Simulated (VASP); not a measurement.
**VASP 6.6.1 run: SrZrO3**

INCAR

```
PREC = Accurate
LCHARG = .FALSE.
LWAVE = .FALSE.
NELM = 67
NBANDS = 28
ISIF = 2
EDIFF = 1E-7
ISMEAR = -1
LREAL = .FALSE.
IBRION = -1
ENCUT = 520
GGA = PE
LASPH = .TRUE.
SIGMA = 0.02
NSW = 0
```

KPOINTS

```
KPOINTS created by Atomic Simulation Environment
0
Gamma
2 2 2
0 0 0
```

POSCAR

```
Sr Zr O
 1.0000000000000000
     4.1476675935041571    0.0000000000000000    0.0000000000000000
     0.0000000000000000    4.1476675935041571    0.0000000000000000
     0.0000000000000000    0.0000000000000000    4.1476675935041571
 Sr  Zr  O
   1   1   3
Cartesian
 -0.0000000000000000  0.0000000000000000  0.0000000000000000
  2.0738337967520790  2.0738337967520790  2.0738337967520790
  2.0738337967520790  2.0738337967520790  0.0000000000000000
  2.0738337967520790  0.0000000000000000  2.0738337967520790
  0.0000000000000000  2.0738337967520790  2.0738337967520790
```

The recommended PBE PAW datasets give the neutral cell 40 valence electrons.

Command

```
mpirun -np 1 vasp_std
```

OSZICAR

```
N       E                     dE             d eps       ncg     rms          rms(c)
DAV:   1     0.301268167504E+03    0.30127E+03   -0.22718E+04   224   0.143E+03
DAV:   2    -0.277310297992E+02   -0.32900E+03   -0.32109E+03   276   0.345E+02
DAV:   3    -0.480749953543E+02   -0.20344E+02   -0.20270E+02   336   0.808E+01
DAV:   4    -0.485083826994E+02   -0.43339E+00   -0.43293E+00   316   0.101E+01
DAV:   5    -0.485161716947E+02   -0.77890E-02   -0.77887E-02   328   0.101E+00    0.310E+01
DAV:   6    -0.408030258748E+02    0.77131E+01   -0.35951E+01   280   0.357E+01    0.160E+01
DAV:   7    -0.407499856973E+02    0.53040E-01   -0.20724E+00   300   0.770E+00    0.107E+01
DAV:   8    -0.407410409288E+02    0.89448E-02   -0.53562E-01   248   0.495E+00    0.207E+00
DAV:   9    -0.407221630904E+02    0.18878E-01   -0.10380E-01   304   0.182E+00    0.444E-01
DAV:  10    -0.407235102635E+02   -0.13472E-02   -0.11054E-02   304   0.807E-01    0.245E-01
DAV:  11    -0.407234592239E+02    0.51040E-04   -0.99627E-04   304   0.241E-01    0.615E-02
DAV:  12    -0.407235327260E+02   -0.73502E-04   -0.11482E-04   288   0.775E-02    0.438E-02
DAV:  13    -0.407235322849E+02    0.44106E-06   -0.13145E-05   272   0.285E-02    0.472E-03
DAV:  14    -0.407235321988E+02    0.86152E-07   -0.80054E-07   344   0.583E-03
   1 F= -.40723532E+02 E0= -.40723532E+02  d E =-.238045E-12
```

From OUTCAR

```
k-points           NKPTS =      4   k-points in BZ     NKDIM =      4   number of bands    NBANDS=     28

   NELECT =      40.0000    total number of electrons

   dimension x,y,z NGX =    32 NGY =   32 NGZ =   32
   dimension x,y,z NGXF=    64 NGYF=   64 NGZF=   64

  energy-cutoff  :      520.00
  volume of cell :       71.35
      direct lattice vectors                 reciprocal lattice vectors
     4.147667594  0.000000000  0.000000000     0.241099359  0.000000000  0.000000000
     0.000000000  4.147667594  0.000000000     0.000000000  0.241099359  0.000000000
     0.000000000  0.000000000  4.147667594     0.000000000  0.000000000  0.241099359

 k-points in reciprocal lattice and weights: KPOINTS created by Atomic Simulation Env
   0.00000000  0.00000000  0.00000000       0.125
   0.50000000  0.00000000  0.00000000       0.375
   0.50000000  0.50000000  0.00000000       0.375
   0.50000000  0.50000000  0.50000000       0.125

 E-fermi :   4.4214

 k-point     1 :       0.0000    0.0000    0.0000
  band No.  band energies     occupation
      1     -43.3250      2.00000
      2     -29.7075      2.00000
      3     -21.4998      2.00000
      4     -21.4998      2.00000
      5     -21.4998      2.00000
      6     -12.7461      2.00000
      7     -12.3476      2.00000
      8     -12.3476      2.00000
      9     -11.6529      2.00000
     10     -11.6529      2.00000
     11     -11.6529      2.00000
     12       2.0323      2.00000
     13       2.0323      2.00000
     14       2.0323      2.00000
     15       2.8490      2.00000
     16       2.8490      2.00000
     17       2.8490      2.00000
     18       3.5534      2.00000
     19       3.5534      2.00000
     20       3.5534      2.00000
     21       7.0168      0.00000
     22       7.0168      0.00000
     23       7.0168      0.00000
     24       8.3787      0.00000
     25       8.7588      0.00000
     26       8.7588      0.00000
     27      11.3788      0.00000
     28      11.3789      0.00000

 k-point     2 :       0.5000    0.0000    0.0000
  band No.  band energies     occupation
      1     -43.3211      2.00000
      2     -29.7000      2.00000
      3     -21.7685      2.00000
      4     -21.4920      2.00000
      5     -21.4920      2.00000
      6     -13.1129      2.00000
      7     -12.3241      2.00000
      8     -11.6383      2.00000
      9     -11.6383      2.00000
     10     -11.3238      2.00000
     11     -11.1376      2.00000
     12       0.0153      2.00000
     13       1.6716      2.00000
     14       1.7748      2.00000
     15       1.7748      2.00000
     16       1.9779      2.00000
     17       1.9779      2.00000
     18       2.2048      2.00000
     19       3.4055      2.00000
     20       3.4055      2.00000
     21       7.4334      0.00000
     22       9.5615      0.00000
     23       9.5615      0.00000
     24      10.1691      0.00000
     25      10.3343      0.00000
     26      10.9153      0.00000
     27      11.3782      0.00000
     28      11.7556      0.00000

 ...

  Total        2.0691605      2.0691605      2.0691605     -0.0000000     -0.0000000     -0.0000000
  in kB       46.4614683     46.4614683     46.4614683     -0.0000000     -0.0000000     -0.0000000
  external PRESSURE =      46.4614683 kB  Pullay stress =       0.0000000 kB

 POSITION                                       TOTAL-FORCE (eV/Angst)
 -----------------------------------------------------------------------------------
      0.00000      0.00000      0.00000         0.000000      0.000000      0.000000
      2.07383      2.07383      2.07383         0.000000      0.000000      0.000000
      2.07383      2.07383      0.00000         0.000000      0.000000      0.000000
      2.07383      0.00000      2.07383         0.000000      0.000000      0.000000
      0.00000      2.07383      2.07383         0.000000      0.000000      0.000000
 -----------------------------------------------------------------------------------
    total drift:                                0.000000     -0.000000     -0.000000

  FREE ENERGIE OF THE ION-ELECTRON SYSTEM (eV)
  ---------------------------------------------------
  free  energy   TOTEN  =       -40.7235321988 eV

  energy  without entropy=      -40.7235321988  energy(sigma->0) =      -40.72353220
```

It converged. Results: gap between bands v and c on the k mesh 3.16 eV; least direct gap on the k mesh 3.46 eV; pressure 4.6 GPa. Band v is the last that the valence electrons fill when counted band by band, and c is the next.

These settings aren't sound, so the numbers aren't properties of the crystal.

On sound settings PBE gives a gap of 3.35 eV on its mesh and a pressure of 3.1 GPa for the intended cell.

The run took about 12 s on one core of a shared host (Intel Xeon Platinum 8488C) and held 0.18 GiB at most.
